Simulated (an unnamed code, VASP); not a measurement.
# TePtS: VASP beside the unnamed code, part 2 of 3

One calculation is typed for both programs; each brings its own data sets. How far apart do they land? The cell is taken from a series of runs on this material, whose earlier steps may have relaxed, scaled, displaced or heated it; both programs get it as it stands.

VASP 6.6.1 and the unnamed code.

So far: The starting structure; VASP: zone-centre phonons, PBE, pair 1.

### Step 3. The unnamed code: zone-centre phonons, PBE, pair 1

Level of this step: the unnamed code beside VASP: Kohn-Sham DFT, plane waves, PBE (unnamed code).

The unnamed code runs on its PAW soft_1 files.

The same cell, functional and mesh now go to the unnamed code, which takes its cutoff from its data sets.

input.yaml

```yaml
crystal:
  lattice:
    - [3.8869122637, 0.0, 0.0]
    - [-1.9434561319, 3.3661647626, 0.0]
    - [0.0, 0.0, 30.0]
  atoms:
    - { symbol: Pt, position: [0.0, 0.0, 0.3347555245] }
    - { symbol: S, position: [0.3333333333, 0.6666666667, 0.3732444523] }
    - { symbol: Te, position: [0.6666666667, 0.3333333333, 0.2886666897] }
  periodic: [true, true, false]
kpoints:
  mp_grid: { grid: [9, 9, 1] }
hamiltonian:
  xc: pbe
  pseudopotentials: { kind: paw, paw: { folder: soft_1 } }
scf:
  occupations: { method: fixed }
output:
  eigenvalues: true
phonons:
  method: dfpt
```

Command:

```sh
> dft run input.yaml --threads 4 --pin off --max-ram 16384MiB --backend cpu --events-out ev --progress --plain --runs-dir out
```

Numbers of over 12 decimals in the logs are rounded to 6 here.

The log of the run:

```text
Engine: dft, aarch64-unknown-linux-gnu
Pseudopotentials: kind: paw
Pseudopotential: Pt, paw, valence charge 18, recommended cutoff 420 eV (normal), soft_1/Pt.paw
Pseudopotential: S, paw, valence charge 6, recommended cutoff 420 eV (normal), soft_1/S.paw
Pseudopotential: Te, paw, valence charge 16, recommended cutoff 420 eV (normal), soft_1/Te.paw
Functional definition: PBE
  parameter kappa = 0.804
  parameter beta = 0.066725
  exchange = pbe_x(kappa = kappa, mu = beta*pi^2/3)
  correlation = pbe_c(beta = beta)
Crystal: 3 atoms, lattice volume = 392.520 Å³
Basis set: ecut = 420 eV, 7793 PW (Γ), exchange–correlation on 54×54×432 points (8 copies of the dense FFT grid, shifted against one another)
Bands: 24, of which v1, the nominal top of the filled ones, is band 20 counted from 1 (19 counted from 0)
Symmetry: 6 space group operations
k-points: 25 of 81 (irreducible under 2 space group operations, time reversal used)
Non-local potential: Pt, projectors of the file, l = 0: 3, l = 1: 2, l = 2: 2, l = 3: 1
Non-local potential: S, projectors of the file, l = 0: 2, l = 1: 2, l = 2: 1
Non-local potential: Te, projectors of the file, l = 0: 2, l = 1: 2, l = 2: 2, l = 3: 1
PAW form: soft (Blöchl's): semilocal exchange-correlation on the pseudo side does not see the compensation charge
PAW one-centre angular grid: Pt, 590 points (default); XC on 64 Gauss nodes
PAW one-centre angular grid: S, 110 points (default); XC on 64 Gauss nodes
PAW one-centre angular grid: Te, 590 points (default); XC on 64 Gauss nodes
Initial density: superposition of atomic densities (neutral atoms: chi_scale 0, normalization atom)
Initial wavefunctions: pseudopotential atomic-orbital guess
Functional: x = pbe(κ = 0.804, μ = 0.219515), c = pbe(β = 0.066725)
SCF iter   1: F=—  HF=-20408.631261 eV  |F-HF|=—  |Δ(HF+E_count)|=         —  Δρ=3.14e-2  dr2=5.87e0  ethr=3.10e-3  ⟨swp⟩=7.7  Hψ=3216  notcnv=0  defer=50
preconditioner: auto → none  [insulator: Δε(μ)=1.571 eV  Ē_g=8.237 eV  n_scr=16 (ndim 8)  ℏωp=8.8 eV  f_vac=0.782  ε∞_Penn≈2.1]
SCF iter   2: F=—  HF=-20412.426819 eV  |F-HF|=—  |Δ(HF+E_count)|=    3.80e0  Δρ=4.87e-2  dr2=5.58e1  ethr=3.10e-3  ⟨swp⟩=6.0  Hψ=2055  notcnv=0  defer=49  recentre
SCF iter   3: F=—  HF=-20408.176592 eV  |F-HF|=—  |Δ(HF+E_count)|=    4.25e0  Δρ=1.64e-2  dr2=5.00e0  ethr=3.10e-3  ⟨swp⟩=6.0  Hψ=2062  notcnv=0  defer=50
SCF iter   4: F=—  HF=-20407.669868 eV  |F-HF|=—  |Δ(HF+E_count)|=   5.07e-1  Δρ=1.09e-2  dr2=4.02e-1  ethr=3.10e-3  ⟨swp⟩=4.0  Hψ=1173  notcnv=0  defer=50
SCF iter   5: F=—  HF=-20407.694718 eV  |F-HF|=—  |Δ(HF+E_count)|=   2.49e-2  Δρ=5.50e-3  dr2=8.25e-1  ethr=1.01e-3  ⟨swp⟩=4.1  Hψ=1260  notcnv=0  defer=50
SCF iter   6: F=—  HF=-20407.631194 eV  |F-HF|=—  |Δ(HF+E_count)|=   6.35e-2  Δρ=2.14e-3  dr2=1.17e-1  ethr=1.01e-3  ⟨swp⟩=2.6  Hψ=829  notcnv=0  defer=50
SCF iter   7: F=—  HF=-20407.627155 eV  |F-HF|=—  |Δ(HF+E_count)|=   4.04e-3  Δρ=1.06e-3  dr2=3.18e-2  ethr=2.93e-4  ⟨swp⟩=2.1  Hψ=796  notcnv=0  defer=50
SCF iter   8: F=—  HF=-20407.625237 eV  |F-HF|=—  |Δ(HF+E_count)|=   1.92e-3  Δρ=4.40e-4  dr2=3.76e-3  ethr=7.95e-5  ⟨swp⟩=2.9  Hψ=851  notcnv=0  defer=50
SCF iter   9: F=—  HF=-20407.625136 eV  |F-HF|=—  |Δ(HF+E_count)|=   1.01e-4  Δρ=9.40e-5  dr2=3.90e-5  ethr=9.41e-6  ⟨swp⟩=3.6  Hψ=1208  notcnv=0  defer=50
SCF iter  10: F=—  HF=-20407.625132 eV  |F-HF|=—  |Δ(HF+E_count)|=   4.43e-6  Δρ=4.77e-5  dr2=2.57e-5  ethr=9.75e-8  ⟨swp⟩=3.4  Hψ=1408  notcnv=0  defer=50
SCF iter  11: F=—  HF=-20407.625129 eV  |F-HF|=—  |Δ(HF+E_count)|=   3.30e-6  Δρ=2.30e-5  dr2=4.48e-6  ethr=6.42e-8  ⟨swp⟩=2.7  Hψ=879  notcnv=0  defer=50
SCF iter  12: F=—  HF=-20407.625123 eV  |F-HF|=—  |Δ(HF+E_count)|=   6.13e-6  Δρ=1.67e-5  dr2=6.81e-6  ethr=1.12e-8  ⟨swp⟩=3.6  Hψ=1255  notcnv=0  defer=50
SCF iter  13: F=—  HF=-20407.625121 eV  |F-HF|=—  |Δ(HF+E_count)|=   1.52e-6  Δρ=6.99e-6  dr2=6.99e-7  ethr=1.12e-8  ⟨swp⟩=3.0  Hψ=1010  notcnv=0  defer=50
SCF iter  14: F=—  HF=-20407.625239 eV  |F-HF|=—  |Δ(HF+E_count)|=   1.18e-4  Δρ=1.79e-6  dr2=2.57e-8  ethr=1.75e-9  ⟨swp⟩=2.8  Hψ=975  notcnv=0  defer=50
SCF iter  15: F=—  HF=-20407.625239 eV  |F-HF|=—  |Δ(HF+E_count)|=   3.16e-9  Δρ=5.67e-7  dr2=1.75e-9  ethr=6.42e-11  ⟨swp⟩=3.4  Hψ=1332  notcnv=0  defer=50
SCF iter  16: F=-20407.625239 eV  HF=-20407.625239 eV  |F-HF|=4.73e-11  |Δ(HF+E_count)|=  4.44e-10  Δρ=1.28e-7  dr2=3.39e-11  ethr=1.00e-12  ⟨swp⟩=23.2  Hψ=7514  notcnv=0
SCF 1 converged in 16 iterations: F = -20407.625239 eV  dr2 = 3.39e-11
  greatest PAW one-centre occupation: 1.000 electrons in one spin orbital (limit 2), on the Pt atom at site 0 (counted from 0), in its partial waves of l = 0
DFPT response loops at Γ: preconditioner auto → none (the input reference at scf.mixing.eps_inf says where Resta's filter doesn't serve); β = 0.50; Broyden in place of MSR1
SCF converged after 16 iterations
Free energy (F): -20407.625239 eV
Harris-Foulkes:  -20407.625239 eV  (|F-HF|=4.73e-11)
Internal energy: -20407.625239 eV  (E = F + TS)
E sigma→0 (E₀):  -20407.625239 eV
Fermi energy:    -5.521261 eV
--- Per-component energies (eV) ---
  E_band       = -1204.779237
  E_kinetic    = 870.792410
  E_local      = -73643.140649  (includes V_loc(G=0)·N_el)
  E_nonlocal   = 303.155785
  E_hartree    = 36220.542242
  E_xc         = -442.053693
  E_vxc        = -453.773158  (∫ρ·V_xc dr)
  E_paw        = -14763.286241  (= ΣΔE_a)
  E_vpaw       = -722.899664  (= ΣTr[D̂ρ^β])
  E_aug_tail   = 0.001193  (compensation charges beyond the density's cutoff)
  E_ewald      = 31046.363714
  E_smearing   = -0.000000  (= −TS)
  E_closure    = -0.000000  (closes the sum)
  Σ components = -20407.625239   (vs F -20407.625239, Δ=0.00e0)
--- Band table (eV; the first three rows and the last of 25) ---
  k-point 0: bands = [... 16 lower, -7.0434, -5.9527, -5.7715, -5.7715, -2.8596, -2.8596, -1.6734, -0.6254]
  k-point 1: bands = [... 16 lower, -7.3009, -6.1095, -5.8212, -5.6529, -3.5974, -3.0436, -1.3639, -0.3529]
  k-point 2: bands = [... 16 lower, -7.7844, -6.3640, -6.1222, -5.5657, -4.4741, -3.2541, -0.7380, -0.5105]
  k-point 24: bands = [... 16 lower, -8.0719, -7.2281, -7.0896, -5.9093, -4.3390, -3.7188, -0.3748, 0.4812]
--- Phonons (Γ-DFPT): 6 representative perturbations + reference, on 25 of 81 k-points (Σ response iterations 27) ---
  k mesh reduced under 2 symmetry operations, with k and −k counted as one. Each operation leaves every solved perturbation unchanged. A smaller set is not used because it would not reduce the number of displacements times k-points to solve
  ASR residual: 2.628e-4 → 0.000e0 eV/Å²; symmetrization residual: 5.683e-5 eV/Å²
  ASR residual per site (eV/Å²): 1.52e-4 7.93e-5 2.63e-4
  Γ frequencies (cm⁻¹): 0.00 0.00 0.00 165.31 165.31 176.82 225.96 225.96 276.09
  non-analytic LO–TO correction: not included (Born effective charges unavailable; polar crystals: no LO–TO splitting at Γ)
```

The job ended after 59 s (4 threads of Arm Neoverse V1, shared host; peak memory 1.3 GiB).

### Step 4. Differences

Known differences besides the potentials themselves: fixed occupations in the unnamed code, narrow Gaussian smearing in VASP; the unnamed code cuts the interaction across the vacuum, VASP repeats the sheet without a dipole correction; the data sets hold 40 valence electrons in the unnamed code (on its PAW soft_1 files) and 22 in VASP; the cutoff is 420 eV in the unnamed code and 500 eV in VASP. Total energies have different zeros and are not compared.

Compared:

| quantity | unnamed code | VASP | difference |
| --- | --- | --- | --- |
| optical mode 1 to 2 (cm⁻¹) | 165.3 | 164.8 | +0.29 % |
| optical mode 3 (cm⁻¹) | 176.8 | 177.0 | -0.09 % |
| optical mode 4 to 5 (cm⁻¹) | 226.0 | 225.0 | +0.41 % |
| optical mode 6 (cm⁻¹) | 276.1 | 275.8 | +0.10 % |

Modes are paired by rising frequency, not by their patterns, so a pair may set unlike modes beside each other; they are those without the splitting of longitudinal modes. Where the cell holds vacuum, a pressure given here is an average over it and none of the material.

### Step 5. VASP: zone-centre phonons, PBE, pair 2

Second derivatives magnify differences that forces hide, and they need a tight electronic threshold.

INCAR

```
SYSTEM = TePtS
PREC = Accurate
ENCUT = 500
EDIFF = 1E-08
NELM = 120
ISMEAR = 0
SIGMA = 0.01
LREAL = .FALSE.
ALGO = Normal
GGA = PE
NBANDS = 17
LASPH = .TRUE.
LORBIT = 11
LWAVE = .FALSE.
LCHARG = .FALSE.
ISIF = 2
IBRION = 8
GGA_COMPAT = .FALSE.
EFERMI = MIDGAP
NELMDL = -8
KPAR = 2
```

POSCAR

```
TePtS
1.0
    3.9631262297      0.0000000000      0.0000000000
   -1.9815631149      3.3001615320      0.0000000000
    0.0000000000      0.0000000000     30.0000000000
Pt S Te
1 1 1
Direct
    0.0012783923      0.0025567847      0.3347409137
    0.3360297014      0.6720594030      0.3732743545
    0.6626919060      0.3253838121      0.2886513986
```

KPOINTS

```
Automatic mesh
0
Gamma
9 9 1
0 0 0
```

PAW data sets: Pt, S and Te (PBE family, release 64).

Command:

```sh
> mpirun -np 2 vasp_std
```

The log of the run:

```text
[... set-up lines as in an earlier step ...]
 entering main loop
       N       E                     dE             d eps       ncg     rms          rms(c)
DAV:   1     0.165547018824E+03    0.16555E+03   -0.63307E+03   850   0.855E+02
DAV:   2     0.457766767054E+01   -0.16097E+03   -0.15388E+03  1492   0.151E+02
DAV:   3    -0.148504533473E+02   -0.19428E+02   -0.19301E+02  1060   0.666E+01
DAV:   4    -0.151999286491E+02   -0.34948E+00   -0.34896E+00  1204   0.110E+01
[...]
DAV:  30    -0.141613403047E+02   -0.11144E-07    0.23764E-10   988   0.320E-05    0.331E-05
DAV:  31    -0.141613403237E+02   -0.19011E-07    0.18657E-10   699   0.265E-05    0.111E-05
DAV:  32    -0.141613403273E+02   -0.35857E-08    0.27750E-10   888   0.124E-05
   1 F= -.14161340E+02 E0= -.14161340E+02  d E =0.000000E+00
 Linear response reoptimize wavefunctions to high precision
DAV:   1    -0.141613403318E+02   -0.45304E-08    0.27007E-10   756   0.110E-05
DAV:   2    -0.141613403318E+02   -0.12733E-10    0.29226E-10  1024   0.258E-06
 Linear response DOF=           9
 Linear response progress:
[...]
RMM:   9    -0.404143974632E-01    0.88085E-07    0.10918E-08  1534   0.299E-04    0.152E-04
RMM:  10    -0.404143302414E-01    0.67222E-07    0.21043E-08  1546   0.977E-05    0.716E-05
RMM:  11    -0.404143236966E-01    0.65447E-08    0.24110E-08  1536   0.753E-05    0.124E-05
 first order change of Fermi-energy  -0.12721E+00
 force on displaced ion       3 direction 2 :   0.000  -8.270  -0.201
 Linear response progress:
  Degree of freedom:   9/  9
       N       E                     dE             d eps       ncg     rms          rms(c)
RMM:   1    -0.770139759253E-01   -0.77014E-01    0.25727E-02  2001   0.103E+00
RMM:   2    -0.761727176828E-01    0.84126E-03   -0.13803E-03  1404   0.210E-01    0.139E-01
RMM:   3    -0.759646031172E-01    0.20811E-03   -0.13612E-04  1450   0.614E-02    0.958E-02
RMM:   4    -0.758210199889E-01    0.14358E-03   -0.12133E-04  1541   0.552E-02    0.234E-02
[...]
RMM:  18    -0.758624520023E-01   -0.24646E-07   -0.72063E-08  1632   0.362E-05    0.417E-06
RMM:  19    -0.758624663857E-01   -0.14383E-07   -0.14152E-08  1601   0.298E-05    0.336E-06
RMM:  20    -0.758624754475E-01   -0.90619E-08   -0.12367E-08  1544   0.212E-05    0.106E-06
 first order change of Fermi-energy   0.62679E+00
 force on displaced ion       3 direction 3 :   0.000  -0.203  -9.368
 Linear response finished
```

Hardware: 2 MPI ranks of Intel Xeon 6975P-C (Granite Rapids), shared host.

Parts of OUTCAR (step 5):

```text
  Total       -2.1223860     -0.6353774     -0.0914201      0.0000000     -0.0045500      0.0000000
  in kB       -8.6664372     -2.5944662     -0.3732999      0.0000000     -0.0185792      0.0000000
  external PRESSURE =      -3.8780678 kB  Pullay stress =       0.0000000 kB

 POSITION                                       TOTAL-FORCE (eV/Angst)
 -----------------------------------------------------------------------------------
     -0.00000      0.00844     10.04223        -0.000000      0.000189      0.002326
     -0.00000      2.21790     11.19823         0.000000     -0.001961     -0.027264
      1.98156      1.07382      8.65954        -0.000000      0.001772      0.024939
 -----------------------------------------------------------------------------------
    total drift:                                0.000001      0.000067     -0.000206

[... 2 further parts left out ...]
```

### Step 6. The unnamed code: zone-centre phonons, PBE, pair 2

The same cell, functional and mesh now go to the unnamed code, which takes its cutoff from its data sets.

The cell is taken from a series of runs on this material, whose earlier steps may have relaxed, scaled, displaced or heated it; both programs get it as it stands.

input.yaml, the sections that differ from step 3:

```yaml
crystal:
  lattice:
    - [3.9631262297, 0.0, 0.0]
    - [-1.9815631149, 3.300161532, 0.0]
    - [0.0, 0.0, 30.0]
  atoms:
    - { symbol: Pt, position: [0.0012783923, 0.0025567847, 0.3347409137] }
    - { symbol: S, position: [0.3360297015, 0.672059403, 0.3732743545] }
    - { symbol: Te, position: [0.662691906, 0.3253838121, 0.2886513986] }
  periodic: [true, true, false]
# kpoints, hamiltonian, scf, output, phonons: as in step 3
```

Command:

```sh
> dft run input.yaml --threads 4 --pin off --max-ram 16384MiB --backend cpu --events-out ev --progress --plain --runs-dir out
```

The log of the run:

```text
zone centre: on kpoints.mp_grid the ground state, and the responses unless they are solved on pairs of k-points, stand on 25 of the mesh's 81 k-points, reduced under 2 symmetry operations, with k and −k counted as one. Each operation leaves every solved displacement unchanged or reverses it
[...]
Crystal: 3 atoms, lattice volume = 392.369 Å³
[...]
k-point 2: bands = [... 16 lower, -7.7283, -6.3314, -6.2157, -5.4905, -4.4616, -3.3202, -0.7094, -0.5981]
  k-point 24: bands = [... 16 lower, -8.1545, -7.1820, -7.0266, -5.9628, -4.3132, -3.8040, -0.2366, 0.4798]
[...]
ASR residual: 1.701e-4 → 0.000e0 eV/Å²; symmetrization residual: 2.088e-5 eV/Å²
  ASR residual per site (eV/Å²): 1.45e-4 8.16e-5 1.70e-4
  Γ frequencies (cm⁻¹): 0.00 0.00 0.00 163.75 165.84 176.71 214.77 235.89 276.36
[...]
[key lines of the parts left out:]
SCF converged after 15 iterations
Free energy (F): -20407.611079 eV
Fermi energy:    -5.483212 eV
```

Elapsed: 88 s, on 4 threads of Arm Neoverse V1, shared host; peak memory 1.3 GiB.

### Step 7. Comparison

What differs besides the data sets and the points named for the pairs above, as far as they apply: the data sets hold 40 valence electrons in the unnamed code (on its PAW soft_1 files) and 22 in VASP. Total energies have different zeros and are not compared.

The two programs side by side:

| quantity | unnamed code | VASP | difference |
| --- | --- | --- | --- |
| optical mode 1 (cm⁻¹) | 163.8 | 163.3 | +0.28 % |
| optical mode 2 (cm⁻¹) | 165.8 | 165.4 | +0.28 % |
| optical mode 3 (cm⁻¹) | 176.7 | 176.8 | -0.07 % |
| optical mode 4 (cm⁻¹) | 214.8 | 213.6 | +0.53 % |
| optical mode 5 (cm⁻¹) | 235.9 | 234.9 | +0.44 % |
| optical mode 6 (cm⁻¹) | 276.4 | 276.1 | +0.11 % |

Modes are paired by rising frequency, not by their patterns, so a pair may set unlike modes beside each other; they are those without the splitting of longitudinal modes. Where the cell holds vacuum, a pressure given here is an average over it and none of the material.

[end of part 2 of 3]

[Lines on the potential files, build, host, timing and source positions are cut from VASP's logs without a mark.]

[Logs are printed without paths, hosts, clocks, repeated set-up lines and the standing remarks that a program may print on its own settings, such as how far it seeks lower states.]

[Hosts, paths, dates, database ids (printed as entryN), source tags and the programs' standing remarks are cut or masked in the printed files.]

[VASP runs that did not converge can be left out without a line of their own.]
